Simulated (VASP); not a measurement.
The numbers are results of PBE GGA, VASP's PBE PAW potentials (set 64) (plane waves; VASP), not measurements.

VASP input:

INCAR:
```
SYSTEM = KCl
PREC = Accurate; ENCUT = 500; LREAL = .FALSE.
LASPH = .TRUE.
EDIFF = 1E-6; NELM = 100; ALGO = Normal
ISMEAR = 0; SIGMA = 0.05
GGA = PE
IBRION = 2; NSW = 40; ISIF = 3
EDIFFG = -0.02; PSTRESS = 450
LWAVE = .FALSE.; LCHARG = .FALSE.
```

### POSCAR
```
KCl
1
    0.0000000000     2.5997773479     2.5997773479
    2.5997773479     0.0000000000     2.5997773479
    2.5997773479     2.5997773479     0.0000000000
K Cl
1 1
Direct
  1.0000000000   0.0000000000   1.0000000000
  0.5000000000   0.5000000000   0.5000000000
```

File KPOINTS:
```
Automatic mesh
0
G
 9 9 9
0 0 0
```

POTCAR, in this order: K_sv Cl (PBE.64 set). Program: vasp_std.

Output

**OUTCAR**
```
 ion  position               nearest neighbor table
   1  0.000  0.000  0.000-   2 2.60   2 2.60   2 2.60   2 2.60   2 2.60   2 2.60
   2  0.500  0.500  0.500-   1 2.60   1 2.60   1 2.60   1 2.60   1 2.60   1 2.60
  LATTYP: Found a face centered cubic cell.
 ALAT       =     5.1995546958
 Subroutine PRICEL returns:
 Original cell was already a primitive cell.
 Subroutine GETGRP returns: Found 48 space group operations
The static configuration has the point symmetry O_h .
The dynamic configuration has the point symmetry O_h .
 Subroutine INISYM returns: Found 48 space group operations
 Subroutine IBZKPT returns following result:
 Found     35 irreducible k-points:

 Following reciprocal coordinates:
            Coordinates               Weight
  0.000000  0.000000  0.000000      1.000000
  0.111111  0.000000  0.000000      8.000000
  0.222222  0.000000  0.000000      8.000000
  0.333333  0.000000  0.000000      8.000000
  0.444444  0.000000  0.000000      8.000000
  0.111111  0.111111  0.000000      6.000000
  0.222222  0.111111  0.000000     24.000000
  0.333333  0.111111  0.000000     24.000000
  0.444444  0.111111  0.000000     24.000000
...
```

File OSZICAR:
```
       N       E                     dE             d eps       ncg     rms          rms(c)
DAV:   1     0.117936221019E+03    0.11794E+03   -0.79322E+03   840   0.126E+03
DAV:   2     0.605309389191E+00   -0.11733E+03   -0.10840E+03  1064   0.309E+02
DAV:   3    -0.461834150617E+01   -0.52237E+01   -0.51853E+01  1088   0.604E+01
DAV:   4    -0.477726606892E+01   -0.15892E+00   -0.15867E+00  1328   0.103E+01
DAV:   5    -0.478215453398E+01   -0.48885E-02   -0.48877E-02  1056   0.144E+00    0.123E+01
DAV:   6    -0.449948999620E+01    0.28266E+00   -0.52702E-01  1024   0.554E+00    0.885E+00
DAV:   7    -0.448760118143E+01    0.11889E-01   -0.25558E-01  1112   0.365E+00    0.301E+00
DAV:   8    -0.448881644225E+01   -0.12153E-02   -0.39210E-02  1076   0.200E+00    0.378E-01
DAV:   9    -0.448892185401E+01   -0.10541E-03   -0.14228E-03  1120   0.368E-01    0.117E-01
DAV:  10    -0.448918943419E+01   -0.26758E-03   -0.54301E-04  1064   0.223E-01    0.891E-02
DAV:  11    -0.448918153967E+01    0.78945E-05   -0.10170E-04  1100   0.112E-01    0.235E-02
DAV:  12    -0.448918379800E+01   -0.22583E-05   -0.77564E-06  1168   0.250E-02    0.268E-03
DAV:  13    -0.448918442751E+01   -0.62951E-06   -0.72976E-07   784   0.774E-03
   1 F= 0.53813438E+01 E0= 0.53813438E+01  d E =0.538134E+01
```

### OUTCAR
```
------------------------ aborting loop because EDIFF is reached ----------------------------------------
  FORCE on cell =-STRESS in cart. coord.  units (eV):
  Direction    XX          YY          ZZ          XY          YZ          ZX
  --------------------------------------------------------------------------------------
  Total        9.8311752      9.8311752      9.8311752      0.0000000      0.0000000     -0.0000000
  in kB      448.2058889    448.2058889    448.2058889      0.0000000      0.0000000     -0.0000000
  external PRESSURE =      -1.7941111 kB  Pullay stress =     450.0000000 kB
  volume of cell :       35.14
      direct lattice vectors                 reciprocal lattice vectors
     0.000000000  2.599777348  2.599777348    -0.192324162  0.192324162  0.192324162
     2.599777348  0.000000000  2.599777348     0.192324162 -0.192324162  0.192324162
     2.599777348  2.599777348  0.000000000     0.192324162  0.192324162 -0.192324162
  FREE ENERGIE OF THE ION-ELECTRON SYSTEM (eV)
  ---------------------------------------------------
  free  energy   TOTEN  =        -4.4891844275 eV

  energy  without entropy=       -4.4891844275  energy(sigma->0) =       -4.48918443
  enthalpy is  TOTEN    =         5.3813437629 eV   P V=        9.8705281905

 reached required accuracy - stopping structural energy minimisation
```
(Selected blocks of OUTCAR.)

File OUTCAR:
```
 val. band max:        1.7478909832   @ k =   0.0000   0.0000   0.0000

 cond. band min:       6.8369346982   @ k =   0.4444   0.4444   0.0000


 Fermi energy:         2.0386628437

 k-point     1 :       0.0000    0.0000    0.0000
  band No.  band energies     occupation
      1     -24.7982      2.00000
      2     -11.4006      2.00000
      3      -8.1458      2.00000
      4      -8.1458      2.00000
      5      -8.1458      2.00000
      6       1.7479      2.00000
      7       1.7479      2.00000
      8       1.7479      2.00000
      9       9.5803      0.00000
     10       9.5803      0.00000
     11       9.5803      0.00000
     12       9.7220      0.00000

 k-point     2 :       0.1111    0.0000    0.0000
  band No.  band energies     occupation
      1     -24.7777      2.00000
      2     -11.5456      2.00000
      3      -8.1484      2.00000
      4      -8.1484      2.00000
      5      -7.9884      2.00000
      6       1.3789      2.00000
      7       1.5689      2.00000
      8       1.5689      2.00000
      9       9.5224      0.00000
     10       9.8534      0.00000
     11       9.8534      0.00000
     12      10.2482      0.00000

 k-point     3 :       0.2222    0.0000    0.0000
  band No.  band energies     occupation
      1     -24.7250      2.00000
      2     -11.8713      2.00000
      3      -8.1543      2.00000
      4      -8.1543      2.00000
      5      -7.6248      2.00000
      6       0.5631      2.00000
      7       1.1597      2.00000
      8       1.1597      2.00000
      9       9.5574      0.00000
     10      10.6352      0.00000
     11      10.6352      0.00000
     12      11.4719      0.00000

 k-point     4 :       0.3333    0.0000    0.0000
  band No.  band energies     occupation
      1     -24.6640      2.00000
      2     -12.1941      2.00000
      3      -8.1603      2.00000
      4      -8.1603      2.00000
      5      -7.2439      2.00000
      6      -0.2429      2.00000
...
```

The compound is KCl in the rock salt structure. It was relaxed first under an external pressure of 45 GPa. At such a pressure real KCl has the CsCl structure, so this is a hypothetical compressed phase, held in rock salt by its symmetry.
